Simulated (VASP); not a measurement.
# CoSi with PBE + D3(BJ) + U: from relaxation to properties

What structure does CoSi take at this level, and what are its properties? The steps: relaxing cell and atoms (PBE + D3(BJ) + U), second relaxation, single point with fields (PBE + D3(BJ) + U), bands along the symmetry lines (PBE + D3(BJ) + U), density of states (PBE + D3(BJ) + U), vibrations at Γ (PBE + D3(BJ) + U), independent-particle dielectric function (PBE + D3(BJ) + U), volume scan with PBE + D3(BJ) + U, fit for PBE + D3(BJ) + U and self-consistent run (PBE + D3(BJ) + U), changed input. The start is a computed cell from the Materials Project.

Method: PBE with D3(BJ), DFT+U (Co d 3 eV), spin-polarised from a ferromagnetic start; plane waves and PAW (Co, Si), in VASP 6.6.1.

## 1. The structure

Before any relaxation, the start is as follows. Symmetry: P2_13, No. 198, cubic system. The conventional cell has a = 4.383 Å, b = 4.383 Å, c = 4.383 Å, α = 90.00°, β = 90.00°, γ = 90.00°. Nearest to Co lie 7 Si at 2.30 to 2.40 Å. Si has 7 Co at 2.30 to 2.40 Å nearest. Farther neighbours are not listed.

Structure file:

```
Co Si
1.0
     4.38312    0.00000    0.00000
     0.00000    4.38312    0.00000
     0.00000    0.00000    4.38312
Co Si
4 4
Direct
  0.85410 0.64590 0.35410
  0.64590 0.35410 0.85410
  0.35410 0.85410 0.64590
  0.14590 0.14590 0.14590
  0.15654 0.34346 0.65654
  0.34346 0.65654 0.15654
  0.65654 0.15654 0.34346
  0.84346 0.84346 0.84346
```

## 2. Relaxing cell and atoms (PBE + D3(BJ) + U)

The start need not lie at this functional's minimum. ISIF = 3 frees volume, shape and positions, and EDIFFG sets the threshold on forces and stress at which the search stops. PBE, the usual starting point, adds the gradient of the density. A dispersion term adds the long-range attraction that semilocal functionals lack. D3 with Becke-Johnson damping keeps a finite attraction at short range. A Hubbard U penalises fractional filling of the localised shell, which semilocal functionals favour.

Input file INCAR:

```
SYSTEM = CoSi
PREC = Accurate
ENCUT = 400
EDIFF = 1E-06
NELM = 100
ISMEAR = 0
SIGMA = 0.05
LREAL = .FALSE.
ALGO = Normal
GGA = PE
IVDW = 12
NBANDS = 43
ISPIN = 2
MAGMOM = 2 2 2 2 0 0 0 0
LDAU = .TRUE.
LDAUTYPE = 2
LDAUL = 2 -1
LDAUU = 3 0
LDAUJ = 0 0
LDAUPRINT = 1
LASPH = .TRUE.
LMAXMIX = 4
LORBIT = 11
LWAVE = .FALSE.
LCHARG = .FALSE.
KPAR = 4
IBRION = 2
NSW = 60
ISIF = 3
EDIFFG = -0.01
```

Input file POSCAR:

```
CoSi
1.0
    4.3831181000      0.0000000000      0.0000000000
    0.0000000000      4.3831181000      0.0000000000
    0.0000000000      0.0000000000      4.3831181000
Co Si
4 4
Direct
    0.8540967100      0.6459032900      0.3540967100
    0.6459032900      0.3540967100      0.8540967100
    0.3540967100      0.8540967100      0.6459032900
    0.1459032900      0.1459032900      0.1459032900
    0.1565392900      0.3434607100      0.6565392900
    0.3434607100      0.6565392900      0.1565392900
    0.6565392900      0.1565392900      0.3434607100
    0.8434607100      0.8434607100      0.8434607100
```

Input file KPOINTS:

```
Automatic mesh
0
Gamma
6 6 6
0 0 0
```

PAW data sets: Co and Si (PBE family, release 64).

Started as:

```bash
> mpirun -np 4 vasp_std
```

The log of the run:

```text
[banner, memory and clock lines left out]
running    4 mpi-ranks, on    1 nodes
 distrk:  each k-point on    1 cores,    4 groups
 distr:  one band on    1 cores,    1 groups

 POSCAR found type information on POSCAR CoSi
 POSCAR found :  2 types and       8 ions
 LDA part: xc-table for (Slater+PW92), standard interpolation
 POSCAR, INCAR and KPOINTS ok, starting setup
 FFT: planning ... GRIDC
 FFT: planning ... GRID_SOFT
 FFT: planning ... GRID
 WAVECAR not read
 entering main loop
       N       E                     dE             d eps       ncg     rms          rms(c)
DAV:   1     0.329631171679E+03    0.32963E+03   -0.17728E+04  4128   0.115E+03
DAV:   2    -0.187092313866E+02   -0.34834E+03   -0.32302E+03  4137   0.287E+02
DAV:   3    -0.461050953552E+02   -0.27396E+02   -0.25812E+02  4721   0.959E+01
DAV:   4    -0.468709213740E+02   -0.76583E+00   -0.76136E+00  4911   0.156E+01
DAV:   5    -0.468954599600E+02   -0.24539E-01   -0.24528E-01  5252   0.252E+00    0.296E+01
DAV:   6    -0.516467935768E+02   -0.47513E+01   -0.45999E+01  4907   0.101E+02    0.242E+01
DAV:   7    -0.438858406225E+02    0.77610E+01   -0.24794E+01  4757   0.757E+01    0.739E+00
DAV:   8    -0.439043238583E+02   -0.18483E-01   -0.16686E+00  4681   0.614E+00    0.332E+00
DAV:   9    -0.439377034911E+02   -0.33380E-01   -0.10209E-01  6054   0.360E+00    0.225E+00
DAV:  10    -0.439889374778E+02   -0.51234E-01   -0.33324E-02  6060   0.164E+00    0.179E+00
DAV:  11    -0.440629091797E+02   -0.73972E-01   -0.49627E-02  6563   0.334E+00    0.772E-01
DAV:  12    -0.440746578336E+02   -0.11749E-01   -0.55189E-02  6416   0.274E+00    0.365E-01
DAV:  13    -0.440785395867E+02   -0.38818E-02   -0.16521E-02  4900   0.141E+00    0.200E-01
DAV:  14    -0.440786056598E+02   -0.66073E-04   -0.81673E-04  4863   0.357E-01    0.159E-01
DAV:  15    -0.440790364461E+02   -0.43079E-03   -0.41519E-04  6165   0.330E-01    0.452E-02
DAV:  16    -0.440790648967E+02   -0.28451E-04   -0.24441E-04  6303   0.163E-01    0.437E-02
DAV:  17    -0.440790954840E+02   -0.30587E-04   -0.64910E-05  5051   0.827E-02    0.234E-02
DAV:  18    -0.440791053232E+02   -0.98392E-05   -0.12812E-05  5197   0.351E-02    0.119E-02
DAV:  19    -0.440791076701E+02   -0.23469E-05   -0.48037E-06  3983   0.212E-02    0.337E-03
DAV:  20    -0.440791078837E+02   -0.21363E-06   -0.17129E-06  2674   0.983E-03
   1 F= -.48149217E+02 E0= -.48148507E+02  d E =-.481492E+02  mag=    -0.0005
 curvature:   0.00 expect dE= 0.000E+00 dE for cont linesearch  0.000E+00
 trial: gam= 0.00000 g(F)=  0.121E-02 g(S)=  0.304E+00 ort = 0.000E+00 (trialstep = 0.100E+01)
 search vector abs. value=  0.305E+00
 bond charge predicted
       N       E                     dE             d eps       ncg     rms          rms(c)
DAV:   1    -0.469823878145E+02   -0.29033E+01   -0.34115E+01  4669   0.664E+01    0.182E+01
DAV:   2    -0.482000569738E+02   -0.12177E+01   -0.25084E+01  4818   0.786E+01    0.151E+01
DAV:   3    -0.438153641754E+02    0.43847E+01   -0.11956E+01  4716   0.530E+01    0.335E+00
DAV:   4    -0.437331928977E+02    0.82171E-01   -0.57460E-01  5068   0.431E+00    0.161E+00
DAV:   5    -0.436989504694E+02    0.34242E-01   -0.30581E-02  6432   0.229E+00    0.523E-01
DAV:   6    -0.436965602521E+02    0.23902E-02   -0.92121E-03  4383   0.641E-01    0.107E-01
DAV:   7    -0.436965608420E+02   -0.58995E-06   -0.41741E-04  4872   0.108E-01    0.757E-02
DAV:   8    -0.436965625391E+02   -0.16971E-05   -0.82874E-05  5245   0.574E-02    0.286E-02
DAV:   9    -0.436965619091E+02    0.63001E-06   -0.15579E-05  5857   0.414E-02    0.195E-02
DAV:  10    -0.436965616108E+02    0.29827E-06   -0.13092E-06  2624   0.807E-03
   2 F= -.48094470E+02 E0= -.48093796E+02  d E =0.547471E-01  mag=     0.0000
[...]
3 F= -.48217426E+02 E0= -.48216735E+02  d E =-.682092E-01  mag=     0.0000
[...]
4 F= -.48217441E+02 E0= -.48216750E+02  d E =-.682241E-01  mag=     0.0000
 curvature:  -0.20 expect dE=-0.868E-05 dE for cont linesearch -0.508E-06
 ZBRENT: accuracy reached
 trial: gam= 0.00304 g(F)=  0.422E-04 g(S)=  0.155E-05 ort =-0.884E-03 (trialstep = 0.888E+00)
 search vector abs. value=  0.412E-04
 bond charge predicted
       N       E                     dE             d eps       ncg     rms          rms(c)
DAV:   1    -0.440069311929E+02    0.19997E-03   -0.23180E-03  4164   0.204E-01    0.140E-02
DAV:   2    -0.440069353851E+02   -0.41921E-05   -0.49619E-05  6362   0.618E-02    0.129E-02
DAV:   3    -0.440069333615E+02    0.20236E-05   -0.10598E-05  4556   0.440E-02    0.562E-03
DAV:   4    -0.440069329378E+02    0.42374E-06   -0.66465E-07  2286   0.104E-02
   5 F= -.48217467E+02 E0= -.48216777E+02  d E =-.252225E-04  mag=    -0.0000
 trial-energy change:   -0.000025  1 .order   -0.000026   -0.000036   -0.000015
 step:   1.5443(harm=  1.5443)  dis= 0.00051  next Energy=   -48.217473 (dE=-0.317E-04)
 reached required accuracy - stopping structural energy minimisation
```

The job ended after 2.8 min (4 MPI ranks of AMD EPYC 7R43, shared host; peak memory 0.92 GiB).

Lines that name or quote the potential files are left out of all logs, and their timing lines are given in words.

(Part 1 of 12 ends here.)

[Lines on the potential files, build, host, timing and source positions are cut from VASP's logs without a mark.]

[Logs are printed without paths, hosts, clocks, repeated set-up lines and the standing remarks that a program may print on its own settings, such as how far it seeks lower states.]

[Hosts, paths, dates, database ids (printed as entryN), source tags and the programs' standing remarks are cut or masked in the printed files.]

[A measured line is paired with the nearest computed mode of its activity, which favours agreement.]

[In band tables of VASP the shares of atoms and orbitals are scaled to a sum of 1 inside the atoms' spheres.]
